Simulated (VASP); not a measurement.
# CoGe2 (P-3m1) in VASP: a series of runs

CoGe2 is run at these levels: PBE; tasks: relaxation of shape and atoms at fixed volume.

Everything below comes from runs of VASP 6.6.1. Logs are shortened: lines on timing, memory, paths and dates and some standing lists are left out, and cuts for length are marked.

## Step 1: The cell of the first run

It takes space group P-3m1 (No. 164, trigonal). Conventional cell: a = 2.886 Å, b = 2.886 Å, c = 5.427 Å, α = 90.00°, β = 90.00°, γ = 120.00°. Within 3.1 Å of Co (site symmetry -3m) lie 6 Ge at 2.34 Å and 6 Co at 2.89 Å. Within 3.1 Å of Ge (site symmetry 3m) lie 3 Co at 2.34 Å and 9 Ge at 2.70 to 2.89 Å.

## Step 2: Relaxation of shape and atoms at fixed volume, PBE (13.04 Å³/atom)

INCAR reads:

```
PREC = Accurate
ENCUT = 600
EDIFF = 1E-7
ISMEAR = 0
SIGMA = 0.1
LREAL = False
LASPH = True
NELM = 120
ALGO = Normal
ISIF = 4
LWAVE = False
LCHARG = False
GGA = PE
IBRION = 2
NSW = 50
EDIFFG = -0.01
GGA_COMPAT = False
NELMIN = 4
```

KPOINTS reads:

```
Automatic mesh
0
Gamma
  18 18 8
```

POSCAR reads:

```
CoGe2
1.0
    2.8856360576      0.0000000000      0.0000000000
   -1.4428180288      2.4990341320      0.0000000000
    0.0000000000      0.0000000000      5.4266150251
Co Ge
1 2
Direct
    0.0000000000      0.0000000000      0.0000000000
    0.6666666667      0.3333333333      0.6961855912
    0.3333333333      0.6666666667      0.3038144088
```

Potentials or basis: VASP PAW PBE potentials, release 64 (Co, Ge_d).

The run is started by

```console
> cat potpaw_PBE.64/Co/POTCAR potpaw_PBE.64/Ge_d/POTCAR > POTCAR
> mpirun -np 1 vasp_std > vasp.out
```

OUTCAR:

```text
PREC = Accurate
   ENCUT = 600
   EDIFF = 1E-7
   ISMEAR = 0
   LREAL = False
   LASPH = True
   NELM = 120
   ISIF = 4
   GGA = PE
   IBRION = 2
   NSW = 50
   EDIFFG = -0.01
   NELMIN = 4

 ion  position               nearest neighbor table
   1  0.000  0.000  0.000-   2 2.34   3 2.34   2 2.34   3 2.34   2 2.34   3 2.34
   2  0.667  0.333  0.696-   1 2.34   1 2.34   1 2.34   3 2.70   3 2.70   3 2.70
   3  0.333  0.667  0.304-   1 2.34   1 2.34   1 2.34   2 2.70   2 2.70   2 2.70

  LATTYP: Found a hexagonal cell.
 ALAT       =     2.8856360576
 C/A-ratio  =     1.8805611369

  Lattice vectors:

 A1 = (   2.8856360576,   0.0000000000,   0.0000000000)
 A2 = (  -1.4428180288,   2.4990341320,   0.0000000000)
 A3 = (   0.0000000000,   0.0000000000,   5.4266150251)

Analysis of symmetry for initial positions (statically):
=====================================================================
 Subroutine PRICEL returns:
 Original cell was already a primitive cell.

 Routine SETGRP: Setting up the symmetry group for a
 hexagonal supercell.

 Subroutine GETGRP returns: Found 12 space group operations
 (whereof 12 operations were pure point group operations)
 out of a pool of 24 trial point group operations.

The static configuration has the point symmetry D_3d.

Analysis of symmetry for dynamics (positions and initial velocities):
=====================================================================
 Subroutine PRICEL returns:
 Original cell was already a primitive cell.

 Routine SETGRP: Setting up the symmetry group for a
 hexagonal supercell.

 Subroutine GETGRP returns: Found 12 space group operations
 (whereof 12 operations were pure point group operations)
 out of a pool of 24 trial point group operations.

The dynamic configuration has the point symmetry D_3d.

 Subroutine INISYM returns: Found 12 space group operations
 (whereof 12 operations are pure point group operations),
 and found     1 'primitive' translations

----------------------------------------------------------------------------------------

                                     Primitive cell

  volume of cell :      39.1330

  direct lattice vectors                    reciprocal lattice vectors
     2.885636058  0.000000000  0.000000000     0.346544048  0.200077299  0.000000000
    -1.442818029  2.499034132  0.000000000     0.000000000  0.400154599  0.000000000
     0.000000000  0.000000000  5.426615025     0.000000000  0.000000000  0.184276938

  length of vectors
     2.885636058  2.885636058  5.426615025     0.400154599  0.400154599  0.184276938

  position of ions in fractional coordinates (direct lattice)
     0.000000000  0.000000000  0.000000000
     0.666666667  0.333333333  0.696185591
     0.333333333  0.666666667  0.303814409

  ion indices of the primitive-cell ions
   primitive index   ion index
                 1           1
                 2           2
                 3           3

----------------------------------------------------------------------------------------

 KPOINTS: Automatic mesh

Automatic generation of k-mesh.
 Grid dimensions read from file:
 generate k-points for:   18   18    8

 Generating k-lattice:

  Cartesian coordinates                     Fractional coordinates (reciprocal lattice)
     0.019252447  0.011115406  0.000000000     0.055555556  0.000000000  0.000000000
[... 51 lines left out ...]
   ISTART =      0    job   : 0-new  1-cont  2-samecut
   ICHARG =      2    charge: 1-file 2-atom 10-const
   ISPIN  =      1    spin polarized calculation?
   LNONCOLLINEAR =      F non collinear calculations
   LSORBIT =      F    spin-orbit coupling
   LASPH  =      T    aspherical Exc in radial PAW
   ENCUT  =  600.0 eV  44.10 Ry    6.64 a.u.   5.76  5.76 10.84*2*pi/ulx,y,z
   NELM   =    120;   NELMIN=  4; NELMDL= -5     # of ELM steps
   EDIFF  = 0.1E-06   stopping-criterion for ELM
   LREAL  =      F    real-space projection
   EDIFFG = -.1E-01   stopping-criterion for IOM
   NSW    =     50    number of steps for IOM
   IBRION =      2    ionic relax: 0-MD 1-quasi-New 2-CG
   NFREE  =      1    steps in history (QN), initial steepest desc. (CG)
   ISIF   =      4    stress and relaxation
   ISYM   =      2    0-nonsym 1-usesym 2-fastsym
   POTIM  = 0.5000    time-step for ionic-motion
   TEBEG  =    0.0;   TEEND  =   0.0 temperature during run
   PSTRESS=    0.0 pullay stress
   NELECT =      37.0000    total number of electrons
   NUPDOWN=      -1.0000    fix difference up-down
   EMIN   =  10.00;   EMAX   =-10.00  energy-range for DOS
   EFERMI =   0.00;   METHOD = LEGACY
   ISMEAR =     0;   SIGMA  =   0.10  broadening in eV -4-tet -1-fermi 0-gaus
   EFERMI_NEDOS =   21; number of points for ismear=-14 and -15
   IALGO  =     38    algorithm
   IMIX   =      4    mixing-type and parameters
     AMIX     =   0.40;   BMIX     =  1.00
     AMIX_MAG =   1.60;   BMIX_MAG =  1.00
  volume/ion in A,a.u.               =      13.04        88.03
  Fermi-wavevector in a.u.,A,eV,Ry     =   1.606798  3.036407 35.127498  2.581798
  Thomas-Fermi vector in A             =   2.702928
   LORBIT       =      0    0 simple, 1 ext, 2 COOP (PROOUT), +10 PAW based schemes
   GGA     = PE    functional components
   LHFCALC =     F    Hartree Fock is set to
   AEXX    =    0.0000 exact exchange contribution
   IVDW    =     0    specifies the selected vdW correction
   LEPSILON=     F    determine dielectric tensor
   LRPA    =     F    only Hartree local field effects (RPA)
 conjugate gradient relaxation of ions
 non-spin polarized calculation
 Gauss-broadening in eV      SIGMA  =   0.10
  energy-cutoff  :      600.00
  volume of cell :       39.13
 maximum number of plane-waves:      1320
   NGX = 11   NGY = 11   NGZ = 21

--------------------------------------- Ionic step        1  -------------------------------------------

 number of electron      37.0000006 magnetization

 Free energy of the ion-electron system (eV)
  ---------------------------------------------------
  ext. energy  EPLUGINS =         0.00000000
  ---------------------------------------------------
  free energy    TOTEN  =       -15.66677264 eV

  energy without entropy =      -15.65922202  energy(sigma->0) =      -15.66299733

------------------------ aborting loop because EDIFF is reached ----------------------------------------

  FORCE on cell =-STRESS in cart. coord.  units (eV):
  Direction    XX          YY          ZZ          XY          YZ          ZX
  --------------------------------------------------------------------------------------
  -------------------------------------------------------------------------------------
  Total        4.6236102      4.6236102      5.0095556      0.0000000      0.0000000      0.0000000
  in kB      189.2993128    189.2993128    205.1006466      0.0000000      0.0000000      0.0000000
  external PRESSURE =     194.5664240 kB  Pullay stress =       0.0000000 kB

 VOLUME and BASIS-vectors are now :
 -----------------------------------------------------------------------------
  energy-cutoff  :      600.00
  volume of cell :       39.13
      direct lattice vectors                 reciprocal lattice vectors
     2.885636058  0.000000000  0.000000000     0.346544048  0.200077299  0.000000000
    -1.442818029  2.499034132  0.000000000     0.000000000  0.400154599  0.000000000
     0.000000000  0.000000000  5.426615025     0.000000000  0.000000000  0.184276938

 POSITION                                       TOTAL-FORCE (eV/Angst)
 -----------------------------------------------------------------------------------
      0.00000      0.00000      0.00000         0.000000      0.000000      0.000000
      1.44282      0.83301      3.77793        -0.000000     -0.000000     -0.165370
     -0.00000      1.66602      1.64868         0.000000      0.000000      0.165370
 -----------------------------------------------------------------------------------
    total drift:                                0.000000     -0.000000      0.000000

  FREE ENERGIE OF THE ION-ELECTRON SYSTEM (eV)
  ---------------------------------------------------
  free  energy   TOTEN  =       -15.6667726356 eV

  energy  without entropy=      -15.6592220163  energy(sigma->0) =      -15.66299733

--------------------------------------- Ionic step        2  -------------------------------------------

 number of electron      37.0000016 magnetization

 Free energy of the ion-electron system (eV)
  ---------------------------------------------------
  ext. energy  EPLUGINS =         0.00000000
  ---------------------------------------------------
  free energy    TOTEN  =       -15.66881184 eV

  energy without entropy =      -15.66127915  energy(sigma->0) =      -15.66504549

 E-fermi :  10.2183     XC(G=0): -12.9388

 val. band max:       10.2178677484   @ k =   0.2222   0.1111   0.1250
 cond. band min:      10.2287365144   @ k =   0.0000   0.3889   0.2500
 fundamental gap:      0.0108687660
 Fermi energy:        10.2183434999

 k-point     1 :       0.0000    0.0000    0.0000
  band No.  band energies     occupation
      1     -14.6824      2.00000
      2     -14.6824      2.00000
      3     -14.6715      2.00000
      4     -14.6715      2.00000
      5     -14.6276      2.00000
      6     -14.5969      2.00000
[... 589 lines left out ...]
     21      11.5631      0.00000
     22      13.1173      0.00000

 [... further k-points ...]
[... 5 lines left out ...]
  --------------------------------------------------------------------------------------
  -------------------------------------------------------------------------------------
  Total        4.6403309      4.6403309      4.6390365      0.0000000      0.0000000      0.0000000
  in kB      189.9838896    189.9838896    189.9308955      0.0000000      0.0000000      0.0000000
  external PRESSURE =     189.9662249 kB  Pullay stress =       0.0000000 kB

 VOLUME and BASIS-vectors are now :
 -----------------------------------------------------------------------------
  energy-cutoff  :      600.00
  volume of cell :       39.13
      direct lattice vectors                 reciprocal lattice vectors
     2.879678615 -0.000000000  0.000000000     0.347260974  0.200491217  0.000000000
    -1.439839308  2.493874835  0.000000000     0.000000000  0.400982433  0.000000000
    -0.000000000  0.000000000  5.449091275    -0.000000000 -0.000000000  0.183516838

 POSITION                                       TOTAL-FORCE (eV/Angst)
 -----------------------------------------------------------------------------------
      0.00000     -0.00000      0.00000         0.000000      0.000000      0.000000
      1.43984      0.83129      3.78557        -0.000000     -0.000000      0.008904
     -0.00000      1.66258      1.66352         0.000000      0.000000     -0.008904
 -----------------------------------------------------------------------------------
    total drift:                                0.000000     -0.000000      0.000000

  FREE ENERGIE OF THE ION-ELECTRON SYSTEM (eV)
  ---------------------------------------------------
  free  energy   TOTEN  =       -15.6688118394 eV

  energy  without entropy=      -15.6612791452  energy(sigma->0) =      -15.66504549

 reached required accuracy - stopping structural energy minimisation
```

Wall time 8.3 min (1 thread of Oxide Virtual Turin-like, shared host); peak memory 0.35 GiB.

Results:

```yaml
Free_energy: -15.6688 eV
Energy_gained_by_relaxing: 0.7 meV/atom
Ionic_steps: 2
Pressure_after_relaxing: 19.0 GPa
Largest_force_after_relaxing: 0.009 eV/Å
Band_gap_on_the_k_mesh: zero (an odd number of electrons rules out a gap without spin polarisation)
```

Forces on the atoms (eV/Å):
```
Co   0.000  0.000  0.000
Ge   0.000  0.000  0.009
Ge   0.000  0.000 -0.009
```

The path:
| step | energy change (eV) | largest force (eV/Å) | pressure (GPa) | volume (Å³) |
| --- | --- | --- | --- | --- |
| 1 | 0.0000 | 0.1654 | 19.46 | 39.13 |
| 2 | -0.0020 | 0.0089 | 19.00 | 39.13 |

Final structure:
```
CELL_PARAMETERS angstrom
2.87968 0.00000 0.00000
-1.43984 2.49387 0.00000
0.00000 0.00000 5.44909
ATOMIC_POSITIONS crystal
Co 0.00000 0.00000 0.00000
Ge 0.66667 0.33333 0.69472
Ge 0.33333 0.66667 0.30528
```

Levels at points of the mesh, in eV from the Fermi level:
| k point | band 15 | band 16 | band 17 | band 18 | band 19 | band 20 | band 21 | band 22 |
| --- | --- | --- | --- | --- | --- | --- | --- | --- |
| (0.00, 0.00, 0.00) | -1.80 | -1.80 | -1.33 | -1.33 | 5.55 | 7.92 | 7.92 | 8.77 |
| (0.50, 0.00, 0.00) | -3.10 | -2.07 | -1.96 | -1.06 | -0.31 | 0.80 | 2.24 | 2.40 |
| (0.00, 0.00, 0.50) | -1.79 | -1.79 | -1.33 | -1.33 | 1.43 | 7.42 | 7.42 | 9.70 |
| (0.50, 0.00, 0.50) | -3.03 | -2.41 | -2.10 | -0.31 | 0.29 | 2.96 | 3.95 | 4.78 |

Caveat: an odd number of electrons without spin polarisation forces a metal; a magnetic or distorted state may lie lower; the run has no spin polarisation. Spin polarisation is off, so any magnetic state and its effect on volume and gap are missing.

## Step 3: Relaxation of shape and atoms at fixed volume, PBE (13.49 Å³/atom)

This run uses another cell than the first one, of 13.49 Å³/atom.

INCAR reads:

```
PREC = Accurate
ENCUT = 600
EDIFF = 1E-7
ISMEAR = 0
SIGMA = 0.1
LREAL = F
LASPH = T
NELM = 120
ALGO = Normal
ISIF = 4
LWAVE = F
LCHARG = F
GGA = PE
IBRION = 2
NSW = 50
EDIFFG = -0.01
GGA_COMPAT = F
NELMIN = 4
```

KPOINTS reads:

```
regular mesh
0
Gamma
  18 18 8
```

POSCAR reads:

```
CoGe2
1.0
    2.9230302048      0.0000000000      0.0000000000
   -1.4615151024      2.5314184134      0.0000000000
    0.0000000000      0.0000000000      5.4689536045
Co Ge
1 2
Direct
    0.0000000000      0.0000000000      0.0000000000
    0.6666666667      0.3333333333      0.6977774564
    0.3333333333      0.6666666667      0.3022225436
```

Potentials or basis: VASP PAW PBE potentials, release 64 (Co, Ge_d).

The run is started by

```console
> cat potpaw_PBE.64/Co/POTCAR potpaw_PBE.64/Ge_d/POTCAR > POTCAR
> mpirun -np 1 vasp_std > vasp.out
```

OUTCAR:

```text
PREC = Accurate
   ENCUT = 600
   EDIFF = 1E-7
   ISMEAR = 0
   LREAL = F
   LASPH = T
   NELM = 120
   ISIF = 4
   GGA = PE
   IBRION = 2
   NSW = 50
   EDIFFG = -0.01
   NELMIN = 4

 ion  position               nearest neighbor table
   1  0.000  0.000  0.000-   2 2.36   3 2.36   2 2.36   3 2.36   2 2.36   3 2.36
   2  0.667  0.333  0.698-   1 2.36   1 2.36   1 2.36   3 2.74   3 2.74   3 2.74
   3  0.333  0.667  0.302-   1 2.36   1 2.36   1 2.36   2 2.74   2 2.74   2 2.74

  LATTYP: Found a hexagonal cell.
 ALAT       =     2.9230302048
[... 837 lines left out ...]
     22      12.5422      0.00000

 [... further k-points ...]
[... 5 lines left out ...]
  --------------------------------------------------------------------------------------
  -------------------------------------------------------------------------------------
  Total        3.2712114      3.2712114      3.2792588      0.0000000      0.0000000      0.0000000
  in kB      129.5142962    129.5142962    129.8329108      0.0000000      0.0000000      0.0000000
  external PRESSURE =     129.6205011 kB  Pullay stress =       0.0000000 kB

 VOLUME and BASIS-vectors are now :
 -----------------------------------------------------------------------------
  energy-cutoff  :      600.00
  volume of cell :       40.47
      direct lattice vectors                 reciprocal lattice vectors
     2.917790867  0.000000000 -0.000000000     0.342725043  0.197872396 -0.000000000
    -1.458895433  2.526881014  0.000000000    -0.000000000  0.395744792 -0.000000000
    -0.000000000  0.000000000  5.488611917     0.000000000 -0.000000000  0.182195428

 POSITION                                       TOTAL-FORCE (eV/Angst)
 -----------------------------------------------------------------------------------
      0.00000      0.00000      0.00000         0.000000      0.000000      0.000000
      1.45890      0.84229      3.82196         0.000000     -0.000000     -0.009286
     -0.00000      1.68459      1.66665        -0.000000      0.000000      0.009286
 -----------------------------------------------------------------------------------
    total drift:                               -0.000000      0.000000     -0.000000

  FREE ENERGIE OF THE ION-ELECTRON SYSTEM (eV)
  ---------------------------------------------------
  free  energy   TOTEN  =       -15.8011618537 eV

  energy  without entropy=      -15.7933301777  energy(sigma->0) =      -15.79724602

 reached required accuracy - stopping structural energy minimisation
```

Wall time 10 min (1 thread of Oxide Virtual Turin-like, shared host); peak memory 0.36 GiB.

Results:

* Free energy: -15.8012 eV
* Energy gained by relaxing: 0.6 meV/atom
* Ionic steps: 2
* Pressure after relaxing: 13.0 GPa
* Largest force after relaxing: 0.009 eV/Å
* Band gap on the k mesh: zero (an odd number of electrons rules out a gap without spin polarisation)

Forces in eV/Å, atoms in the order of the input:
```
Co   0.000  0.000  0.000
Ge   0.000  0.000 -0.009
Ge   0.000  0.000  0.009
```

The path:
```tsv
step	energy change (eV)	largest force (eV/Å)	pressure (GPa)	volume (Å³)
1	0.0000	0.1626	13.37	40.47
2	-0.0019	0.0093	12.96	40.47
```

Final structure:
```
Co Ge
1.0
     2.91779    0.00000    0.00000
    -1.45890    2.52688    0.00000
     0.00000    0.00000    5.48861
Co Ge
1 2
Direct
  0.00000 0.00000 0.00000
  0.66667 0.33333 0.69634
  0.33333 0.66667 0.30366
```

Caveat: an odd number of electrons without spin polarisation forces a metal; a magnetic or distorted state may lie lower; the run has no spin polarisation.
